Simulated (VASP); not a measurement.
These are rev-vdW-DF2, VASP's PBE PAW potentials (set 64) (plane waves; VASP) values and carry that method's errors.

A VASP calculation is set up with these files.

File POSCAR:
```
Cu3Au
1
    3.7574125756     0.0000000000     0.0000000000
   -0.0000000000     3.7574125756    -0.0000000000
    0.0000000000    -0.0000000000     3.7574125756
Cu Au
3 1
Direct
  0.0000000000   0.5000000000   0.5000000000
  0.5000000000   0.0000000000   0.5000000000
  0.5000000000   0.5000000000   0.0000000000
  0.0000000000   0.0000000000   0.0000000000
```

### INCAR
```
SYSTEM = Cu3Au
PREC = Accurate; ENCUT = 520; LREAL = .FALSE.
LASPH = .TRUE.
EDIFF = 1E-6; NELM = 100; ALGO = Normal
LMAXMIX = 6
ISMEAR = 1; SIGMA = 0.1
GGA = MK; LUSE_VDW = .TRUE.; AGGAC = 0.0
PARAM1 = 0.1234568; PARAM2 = 0.7114; ZAB_VDW = -1.8867
IBRION = 2; NSW = 60; ISIF = 3
EDIFFG = -0.02
LWAVE = .FALSE.; LCHARG = .FALSE.
```

KPOINTS:
```
Automatic mesh
0
Gamma
7 7 7
0 0 0
```

POTCAR, in this order: Cu Au (PBE.64 set). Program: vasp_std.

Output

OSZICAR:
```
       N       E                     dE             d eps       ncg     rms          rms(c)
DAV:   1     0.371939842215E+03    0.37194E+03   -0.20692E+04  1064   0.273E+03
DAV:   2     0.305279632176E+02   -0.34141E+03   -0.33222E+03  1042   0.450E+02
DAV:   3    -0.615575531012E+01   -0.36684E+02   -0.34945E+02  1318   0.184E+02
DAV:   4    -0.749192039737E+01   -0.13362E+01   -0.13281E+01  1476   0.373E+01
DAV:   5    -0.750394523412E+01   -0.12025E-01   -0.12013E-01  1508   0.338E+00    0.153E+01
DAV:   6    -0.593103188998E+01    0.15729E+01   -0.26312E+01  1162   0.116E+02    0.718E+00
DAV:   7    -0.488000085466E+01    0.10510E+01   -0.67941E+00  1274   0.856E+01    0.484E+00
DAV:   8    -0.486488511589E+01    0.15116E-01   -0.43715E-01  1484   0.871E+00    0.317E+00
DAV:   9    -0.486602684960E+01   -0.11417E-02   -0.28605E-01  1644   0.128E+01    0.191E+00
DAV:  10    -0.483768118537E+01    0.28346E-01   -0.14084E-01  1682   0.101E+01    0.192E-01
DAV:  11    -0.483847088786E+01   -0.78970E-03   -0.12466E-02  1546   0.149E+00    0.177E-01
DAV:  12    -0.483837101584E+01    0.99872E-04   -0.29773E-04  1472   0.198E-01    0.685E-02
DAV:  13    -0.483834211329E+01    0.28903E-04   -0.14156E-04  1448   0.119E-01    0.117E-02
DAV:  14    -0.483834200099E+01    0.11230E-06   -0.96494E-06  1094   0.344E-02
   1 F= -.48383420E+01 E0= -.48373997E+01  d E =-.483834E+01
       N       E                     dE             d eps       ncg     rms          rms(c)
DAV:   1    -0.485077916987E+01   -0.12437E-01   -0.20037E-01  1182   0.836E+00    0.887E-01
DAV:   2    -0.484290170471E+01    0.78775E-02   -0.10592E-01  1118   0.778E+00    0.400E-01
DAV:   3    -0.483878738140E+01    0.41143E-02   -0.24741E-02  1164   0.461E+00    0.185E-01
DAV:   4    -0.483858372543E+01    0.20366E-03   -0.10813E-03  1586   0.546E-01    0.135E-01
DAV:   5    -0.483847061090E+01    0.11311E-03   -0.50979E-04  1642   0.540E-01    0.495E-02
DAV:   6    -0.483844286757E+01    0.27743E-04   -0.90256E-05  1588   0.175E-01    0.212E-02
DAV:   7    -0.483844024877E+01    0.26188E-05   -0.28373E-05  1596   0.780E-02    0.446E-03
DAV:   8    -0.483843992120E+01    0.32757E-06   -0.28381E-06   716   0.203E-02
   2 F= -.48384399E+01 E0= -.48375030E+01  d E =-.979202E-04
```

OUTCAR:
```
------------------------ aborting loop because EDIFF is reached ----------------------------------------
  FORCE on cell =-STRESS in cart. coord.  units (eV):
  Direction    XX          YY          ZZ          XY          YZ          ZX
  --------------------------------------------------------------------------------------
  Total        0.0700608      0.0700608      0.0700608     -0.0000000      0.0000000      0.0000000
  in kB        2.1241834      2.1241834      2.1241834     -0.0000000      0.0000000      0.0000000
  external PRESSURE =       2.1241834 kB  Pullay stress =       0.0000000 kB
  volume of cell :       52.84
      direct lattice vectors                 reciprocal lattice vectors
     3.752590787 -0.000000000  0.000000000     0.266482560 -0.000000000  0.000000000
     0.000000000  3.752590787  0.000000000     0.000000000  0.266482560  0.000000000
    -0.000000000  0.000000000  3.752590787    -0.000000000  0.000000000  0.266482560
  FREE ENERGIE OF THE ION-ELECTRON SYSTEM (eV)
  ---------------------------------------------------
  free  energy   TOTEN  =        -4.8384399212 eV

  energy  without entropy=       -4.8356292960  energy(sigma->0) =       -4.83750305

 reached required accuracy - stopping structural energy minimisation
```
(Selected blocks of OUTCAR.)

**CONTCAR**
```
Cu3Au
   1.00000000000000
     3.7525907868172008   -0.0000000000000000    0.0000000000000000
     0.0000000000000000    3.7525907868172008    0.0000000000000000
    -0.0000000000000000    0.0000000000000000    3.7525907868172008
  Cu              Au
     3     1
Direct
     0.0000000000000000    0.5000000000000000    0.5000000000000000
     0.5000000000000000    0.0000000000000000    0.5000000000000000
     0.5000000000000000    0.5000000000000000    0.0000000000000000
     0.0000000000000000    0.0000000000000000    0.0000000000000000
```

The compound is Cu3Au in the L1_2 structure. This run relaxes it. Symmetry was kept, so distortions that lower it aren't found. The start is the result of an earlier pass.
